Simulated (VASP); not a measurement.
OSZICAR of a VASP run on C (graphite, space group P6_3/mmc) that finds elastic constants by finite displacements and strains (IBRION = 6):

File OSZICAR:
```
...
DAV:   9    -0.385771835161E+02   -0.27644E-06   -0.15624E-09  1344   0.336E-04    0.229E-05
DAV:  10    -0.385771835332E+02   -0.17149E-07   -0.38525E-10  1276   0.159E-04
  10 F= -.38577184E+02 E0= -.38576565E+02  d E =-.123633E-02
       N       E                     dE             d eps       ncg     rms          rms(c)
DAV:   1    -0.385780926615E+02   -0.90915E-03   -0.62600E-01  1708   0.666E+00    0.393E-01
DAV:   2    -0.385778604279E+02    0.23223E-03   -0.12552E-02  1996   0.979E-01    0.237E-01
DAV:   3    -0.385771690005E+02    0.69143E-03   -0.85593E-04  2100   0.273E-01    0.189E-02
DAV:   4    -0.385771792540E+02   -0.10253E-04   -0.37791E-05  2060   0.544E-02    0.106E-02
DAV:   5    -0.385771835119E+02   -0.42579E-05   -0.43732E-06  2020   0.167E-02    0.105E-03
DAV:   6    -0.385771835244E+02   -0.12539E-07   -0.60488E-08  1560   0.232E-03
  11 F= -.38577184E+02 E0= -.38576565E+02  d E =-.123641E-02
       N       E                     dE             d eps       ncg     rms          rms(c)
DAV:   1    -0.385771076012E+02    0.75911E-04   -0.52124E-01  1684   0.633E+00    0.266E-01
DAV:   2    -0.385775957749E+02   -0.48817E-03   -0.12130E-02  2016   0.946E-01    0.165E-01
DAV:   3    -0.385771835880E+02    0.41219E-03   -0.48113E-04  2128   0.209E-01    0.118E-02
DAV:   4    -0.385771854644E+02   -0.18764E-05   -0.21736E-05  2096   0.417E-02    0.714E-03
DAV:   5    -0.385771834722E+02    0.19922E-05   -0.19468E-06  2044   0.112E-02    0.523E-04
DAV:   6    -0.385771834870E+02   -0.14753E-07   -0.37423E-08  1496   0.180E-03
  12 F= -.38577183E+02 E0= -.38576565E+02  d E =-.123683E-02
       N       E                     dE             d eps       ncg     rms          rms(c)
DAV:   1    -0.385778063395E+02   -0.62287E-03   -0.67000E-01  1724   0.693E+00    0.392E-01
DAV:   2    -0.385778625541E+02   -0.56215E-04   -0.15407E-02  1992   0.105E+00    0.237E-01
DAV:   3    -0.385771689085E+02    0.69365E-03   -0.85031E-04  2072   0.275E-01    0.187E-02
DAV:   4    -0.385771787489E+02   -0.98404E-05   -0.37416E-05  2092   0.540E-02    0.110E-02
DAV:   5    -0.385771833518E+02   -0.46029E-05   -0.47390E-06  2020   0.172E-02    0.117E-03
DAV:   6    -0.385771833660E+02   -0.14183E-07   -0.62867E-08  1524   0.233E-03
  13 F= -.38577183E+02 E0= -.38576565E+02  d E =-.123684E-02
       N       E                     dE             d eps       ncg     rms          rms(c)
DAV:   1    -0.385712171722E+02    0.59662E-02   -0.78492E-01  2140   0.851E+00    0.246E-01
DAV:   2    -0.385718268499E+02   -0.60968E-03   -0.14592E-02  2508   0.112E+00    0.155E-01
DAV:   3    -0.385714164803E+02    0.41037E-03   -0.79909E-04  2456   0.283E-01    0.392E-02
DAV:   4    -0.385714131669E+02    0.33134E-05   -0.12991E-04  2596   0.122E-01    0.226E-02
DAV:   5    -0.385714051693E+02    0.79976E-05   -0.12673E-05  2544   0.459E-02    0.107E-02
DAV:   6    -0.385714036293E+02    0.15400E-05   -0.96912E-06  2456   0.293E-02    0.203E-03
DAV:   7    -0.385714036655E+02   -0.36252E-07   -0.75996E-07  2500   0.748E-03
  14 F= -.38571404E+02 E0= -.38570719E+02  d E =-.136848E-02
       N       E                     dE             d eps       ncg     rms          rms(c)
DAV:   1    -0.385734113988E+02   -0.20078E-02   -0.11739E+00  2268   0.861E+00    0.347E-01
DAV:   2    -0.385722501483E+02    0.11613E-02   -0.11540E-02  2492   0.888E-01    0.200E-01
DAV:   3    -0.385713898519E+02    0.86030E-03   -0.22840E-03  2428   0.439E-01    0.248E-02
DAV:   4    -0.385714077431E+02   -0.17891E-04   -0.20757E-04  2508   0.117E-01    0.176E-02
DAV:   5    -0.385714065564E+02    0.11867E-05   -0.31348E-06  2544   0.234E-02    0.115E-02
DAV:   6    -0.385714055009E+02    0.10556E-05   -0.26372E-06  2472   0.174E-02    0.124E-03
DAV:   7    -0.385714055161E+02   -0.15222E-07   -0.27963E-07  2356   0.479E-03
  15 F= -.38571406E+02 E0= -.38570721E+02  d E =-.136848E-02
       N       E                     dE             d eps       ncg     rms          rms(c)
DAV:   1    -0.385809073053E+02   -0.95018E-02   -0.10141E+00   760   0.881E+00    0.199E-01
DAV:   2    -0.385789822433E+02    0.19251E-02   -0.82341E-03   976   0.850E-01    0.122E-01
DAV:   3    -0.385764061531E+02    0.25761E-02   -0.55620E-04   908   0.283E-01    0.525E-02
DAV:   4    -0.385757882838E+02    0.61787E-03   -0.14096E-04   948   0.151E-01    0.178E-02
DAV:   5    -0.385754934432E+02    0.29484E-03   -0.35636E-05   912   0.574E-02    0.735E-03
DAV:   6    -0.385752902743E+02    0.20317E-03   -0.71377E-06   988   0.255E-02    0.226E-03
DAV:   7    -0.385752475535E+02    0.42721E-04   -0.97204E-07   904   0.894E-03    0.669E-04
DAV:   8    -0.385752372798E+02    0.10274E-04   -0.54108E-08   640   0.226E-03    0.172E-04
DAV:   9    -0.385752357784E+02    0.15014E-05   -0.94819E-09   580   0.925E-04    0.594E-05
DAV:  10    -0.385752351151E+02    0.66339E-06   -0.22723E-09   568   0.441E-04    0.219E-05
DAV:  11    -0.385752350761E+02    0.38980E-07   -0.52453E-10   532   0.207E-04
  16 F= -.38575235E+02 E0= -.38574552E+02  d E =-.136624E-02
       N       E                     dE             d eps       ncg     rms          rms(c)
DAV:   1    -0.385755720188E+02   -0.33690E-03   -0.17328E+00   744   0.118E+01    0.263E-01
DAV:   2    -0.385754833919E+02    0.88627E-04   -0.11796E-02   860   0.107E+00    0.156E-01
DAV:   3    -0.385752367910E+02    0.24660E-03   -0.88503E-04   936   0.334E-01    0.438E-02
DAV:   4    -0.385752481089E+02   -0.11318E-04   -0.20200E-04   952   0.167E-01    0.298E-02
DAV:   5    -0.385752343648E+02    0.13744E-04   -0.19309E-05   888   0.695E-02    0.102E-02
DAV:   6    -0.385752350292E+02   -0.66445E-06   -0.73307E-06   928   0.230E-02    0.264E-03
DAV:   7    -0.385752350652E+02   -0.36023E-07   -0.22203E-07   816   0.499E-03
  17 F= -.38575235E+02 E0= -.38574552E+02  d E =-.136624E-02
       N       E                     dE             d eps       ncg     rms          rms(c)
DAV:   1    -0.385715168350E+02    0.37182E-02   -0.10123E+00  2024   0.957E+00    0.202E-01
DAV:   2    -0.385718049772E+02   -0.28814E-03   -0.10332E-02  2524   0.893E-01    0.126E-01
DAV:   3    -0.385714253052E+02    0.37967E-03   -0.77264E-04  2432   0.271E-01    0.226E-02
DAV:   4    -0.385714239651E+02    0.13402E-05   -0.12336E-04  2556   0.933E-02    0.142E-02
DAV:   5    -0.385714197151E+02    0.42499E-05   -0.55468E-06  2488   0.280E-02    0.884E-03
DAV:   6    -0.385714141728E+02    0.55423E-05   -0.97873E-06  2508   0.292E-02    0.116E-03
DAV:   7    -0.385714140200E+02    0.15283E-06   -0.11125E-06  2536   0.853E-03    0.927E-04
DAV:   8    -0.385714135353E+02    0.48472E-06   -0.60961E-07  2492   0.698E-03    0.373E-04
DAV:   9    -0.385714134271E+02    0.10819E-06   -0.23710E-07  2548   0.433E-03    0.475E-04
DAV:  10    -0.385714134070E+02    0.20075E-07   -0.49105E-08  1660   0.217E-03
  18 F= -.38571413E+02 E0= -.38570734E+02  d E =-.135797E-02
       N       E                     dE             d eps       ncg     rms          rms(c)
DAV:   1    -0.385735135707E+02   -0.21001E-02   -0.11806E+00  2264   0.862E+00    0.350E-01
DAV:   2    -0.385722526819E+02    0.12609E-02   -0.11174E-02  2456   0.880E-01    0.199E-01
DAV:   3    -0.385714042649E+02    0.84842E-03   -0.21826E-03  2428   0.432E-01    0.372E-02
DAV:   4    -0.385714202102E+02   -0.15945E-04   -0.26386E-04  2472   0.150E-01    0.252E-02
DAV:   5    -0.385714124586E+02    0.77516E-05   -0.11472E-05  2468   0.450E-02    0.134E-02
DAV:   6    -0.385714114736E+02    0.98495E-06   -0.64647E-06  2444   0.236E-02    0.241E-03
DAV:   7    -0.385714114433E+02    0.30389E-07   -0.44795E-07  2444   0.613E-03
  19 F= -.38571411E+02 E0= -.38570732E+02  d E =-.135798E-02
       N       E                     dE             d eps       ncg     rms          rms(c)
DAV:   1    -0.385701402329E+02    0.12712E-02   -0.10073E+00   744   0.882E+00    0.198E-01
DAV:   2    -0.385721890709E+02   -0.20488E-02   -0.83753E-03   968   0.857E-01    0.121E-01
DAV:   3    -0.385744029941E+02   -0.22139E-02   -0.67382E-04   916   0.283E-01    0.253E-02
DAV:   4    -0.385748145205E+02   -0.41153E-03   -0.14688E-04   944   0.119E-01    0.182E-02
DAV:   5    -0.385749600736E+02   -0.14555E-03   -0.12953E-05   956   0.486E-02    0.749E-03
DAV:   6    -0.385751561783E+02   -0.19610E-03   -0.69261E-06   940   0.253E-02    0.221E-03
DAV:   7    -0.385752000623E+02   -0.43884E-04   -0.10583E-06   944   0.854E-03    0.929E-04
DAV:   8    -0.385752099596E+02   -0.98973E-05   -0.36017E-08   640   0.205E-03    0.313E-04
DAV:   9    -0.385752136159E+02   -0.36564E-05   -0.12156E-08   588   0.104E-03    0.793E-05
DAV:  10    -0.385752141043E+02   -0.48833E-06   -0.25845E-09   580   0.460E-04    0.348E-05
DAV:  11    -0.385752141185E+02   -0.14265E-07   -0.57126E-10   528   0.218E-04
  20 F= -.38575214E+02 E0= -.38574531E+02  d E =-.136624E-02
       N       E                     dE             d eps       ncg     rms          rms(c)
DAV:   1    -0.385756292992E+02   -0.41519E-03   -0.17322E+00   744   0.118E+01    0.262E-01
DAV:   2    -0.385754668309E+02    0.16247E-03   -0.11303E-02   860   0.105E+00    0.156E-01
DAV:   3    -0.385752042441E+02    0.26259E-03   -0.91923E-04   924   0.329E-01    0.357E-02
DAV:   4    -0.385752190998E+02   -0.14856E-04   -0.21350E-04   916   0.137E-01    0.214E-02
DAV:   5    -0.385752139161E+02    0.51838E-05   -0.74755E-06   984   0.510E-02    0.101E-02
DAV:   6    -0.385752140128E+02   -0.96758E-07   -0.34950E-06   908   0.186E-02    0.220E-03
DAV:   7    -0.385752140963E+02   -0.83527E-07   -0.34411E-07   924   0.562E-03
  21 F= -.38575214E+02 E0= -.38574531E+02  d E =-.136624E-02
```

Task: Which electronic solver shows in the log?

Result: It is blocked Davidson (ALGO = Normal, or the opening steps of other solvers). The INCAR had ALGO = Normal.

Task: Can the final energy be trusted as converged?

Result: Self-consistency was reached, but the final energy is that of a cell with one atom displaced, not of the relaxed crystal. It stopped with EDIFF = 1E-7, NELM = 100 (PBEsol GGA, plane waves, VASP's PBE PAW potentials (set 64)). Without a dispersion term in the relaxation, distances and binding between the weakly bound layers, chains or molecules are unreliable, and so is what depends on them.

The structure comes from a measured C entry (P6_3/mmc) of the Crystallography Open Database, whose conditions weren't checked. It was relaxed first.
